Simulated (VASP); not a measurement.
All values below come from HSE06 screened hybrid, VASP's PBE PAW potentials (set 64) (plane waves; VASP 6.6.1).

The input files of a VASP run:

**INCAR**
```
ALGO  =  Normal   ! blocked Davidson
PRECFOCK  =  Fast
HFSCREEN  =  0.2   ! 1/Angstrom
LASPH  =  .TRUE.
PREC  =  Normal
LMAXMIX  =  4   ! l cut-off of mixed one-centre charges
AEXX  =  0.25
EDIFF  =  1E-5   ! SCF stop (eV)
ENCUT  =  400
GGA  =  PE
NELM  =  50   ! most electronic steps
LCHARG  =  .FALSE.
NELMIN  =  4
ISYM  =  0
LWAVE  =  .FALSE.
ISIF  =  0
ISMEAR  =  0
LREAL  =  Auto
SYSTEM  =  Cd31Te31
SIGMA  =  0.05   ! width (eV)
NELECT  =  560.0
LHFCALC  =  .TRUE.
```

POSCAR:
```
Cd31Te31
13.2498870
  1.0000000271   0.0000000000   0.0000000000
  0.0000000000   1.0000000271   0.0000000000
  0.0000000000   0.0000000000   1.0000000271
Cd Te
31 31
Cartesian
  0.5003251623   0.9985453874   0.9986404766
  0.7473108720   0.2526759804   0.9950186883
  0.7470888387   0.9949231467   0.2528019063
  0.0010389443   0.9987876894   0.9989868410
  0.2484086704   0.2517363186   0.9989476516
  0.5011964833   0.4986070340   0.9948097182
  0.7477595871   0.7518411575   0.9987623028
  0.2483061035   0.9987023477   0.2521414078
  0.4657070782   0.2219078308   0.2219855740
  0.7780293431   0.5344917892   0.2218258509
  0.5011981078   0.9947279317   0.4987934002
  0.7780569621   0.2216154563   0.5344105788
  0.7477633005   0.9987337639   0.7518662974
  0.0011716532   0.4996101559   0.9985101280
  0.2501307013   0.7498219177   0.0005762272
  0.0051992113   0.2528519831   0.2528410435
  0.2535344755   0.5136963114   0.2586061468
  0.4866926292   0.7464521657   0.2588781018
  0.0013298599   0.9986287958   0.4996294227
  0.2535858659   0.2587788861   0.5134443710
  0.7412806693   0.7465225913   0.5134189639
  0.2500608551   0.0007411261   0.7499450741
  0.4865874571   0.2590198188   0.7464442555
  0.7411486500   0.5132312289   0.7465431299
  0.0011763533   0.7517238402   0.2522073709
  0.0057029946   0.4987710715   0.4989096168
  0.2579348908   0.7420496751   0.4971577327
  0.0012581462   0.2522431225   0.7517693648
  0.2579149030   0.4970646264   0.7421412391
  0.5027299643   0.7419854564   0.7420422136
  0.9992985808   0.7500009327   0.7499874759
  0.6269208722   0.1244525040   0.1244960310
  0.8754203560   0.3730955535   0.1245449068
  0.8754755608   0.1244703399   0.3730387330
  0.1247979416   0.1251399463   0.1253555013
  0.3703334626   0.3818908315   0.1241321089
  0.6179809615   0.6296137089   0.1238979771
  0.8745389279   0.8750301668   0.1254424368
  0.3703852442   0.1239623081   0.3820580301
  0.8760198563   0.6294670606   0.3821441905
  0.6179849538   0.1239442763   0.6297163192
  0.8759656337   0.3818975380   0.6294798212
  0.8747453886   0.1252372912   0.8751543722
  0.1235556216   0.6254790199   0.1257894545
  0.3745614818   0.8762226258   0.1258814273
  0.1301122458   0.3754863468   0.3752651613
  0.3876136598   0.6125600979   0.3883342152
  0.6245688940   0.8701215659   0.3754650741
  0.1237041155   0.1258962201   0.6254432593
  0.3875436945   0.3884870348   0.6124415897
  0.6116462884   0.6124480852   0.6124557192
  0.8741895157   0.8763881123   0.6255388608
  0.3747192148   0.1258584504   0.8762285660
  0.6245878747   0.3752606827   0.8702626171
  0.8740445620   0.6254708918   0.8761878696
  0.1273016407   0.8726691103   0.3785610185
  0.1253688500   0.6258241059   0.6259460202
  0.3742747884   0.8747726087   0.6256929899
  0.1274197945   0.3782324824   0.8729557590
  0.3743508723   0.6255216942   0.8747823444
  0.6213600867   0.8725322284   0.8726146918
  0.1258320805   0.8743334974   0.8743612870
```

File KPOINTS:
```
Automatic mesh
0
Gamma
1 1 1
0 0 0
```

POTCAR, in this order: Cd Te (PBE.64 set). Program: vasp_gam. Read from the step before: WAVECAR.

### Question
What will the output report for the largest plane-wave count and the FFT grid (NGX, NGY, NGZ)?

### Answer

```yaml
largest_plane_wave_count: 21106
FFT grid (NGX, NGY, NGZ): 70 × 70 × 70
```

The cell is a supercell with a defect, built from CdTe (zinc blende): vac_Cd-vac_Te, charge -2. The cell's shape comes from a PBE relaxation. The run is not spin-polarised, so no state with unpaired spins was tried.
